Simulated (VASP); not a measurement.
LiNbO3 (space group R-3c): the band gap from VASP (plane waves, PAW) at several levels of theory. Gaps are without spin-orbit coupling. Each level names its cell: its own relaxed one, PBE's, or the starting one. A gap is the smallest over the k-mesh and a band path; hybrids may have named points in place of the path, and GW has the mesh alone.

| level | band gap (eV) |
|---|---|
| PBEsol (own cell) | 2.54 |
| r2SCAN (own cell) | 2.97 |

The cell of the PBEsol (own cell) run:

```
CELL_PARAMETERS angstrom
      2.59356     1.49739     4.54409
     -2.59356     1.49739     4.54409
      0.00000    -2.99479     4.54409
ATOMIC_POSITIONS crystal
  Li 0.25000 0.25000 0.25000
  Li 0.75000 0.75000 0.75000
  Nb 0.50000 0.50000 0.50000
  Nb 0.00000 0.00000 0.00000
  O  0.13055 0.36945 0.75000
  O  0.86945 0.63055 0.25000
  O  0.75000 0.13055 0.36945
  O  0.25000 0.86945 0.63055
  O  0.36945 0.75000 0.13055
  O  0.63055 0.25000 0.86945
```

Only levels that ran to the end are used. Left out are those held back, those with too coarse a band path, GW runs whose mesh misses a band edge, hybrids' fits of cells that aren't cubic and levels without matching references; a question may draw on a part of the rest.

The structure comes from a computed database's LiNbO3 entry (R-3c). This is the centrosymmetric, paraelectric high-temperature phase, held here by symmetry in a static calculation. At room temperature LiNbO3 is ferroelectric (R3c), with Li and Nb shifted off these sites, so the gaps above aren't those of the ordinary crystal.
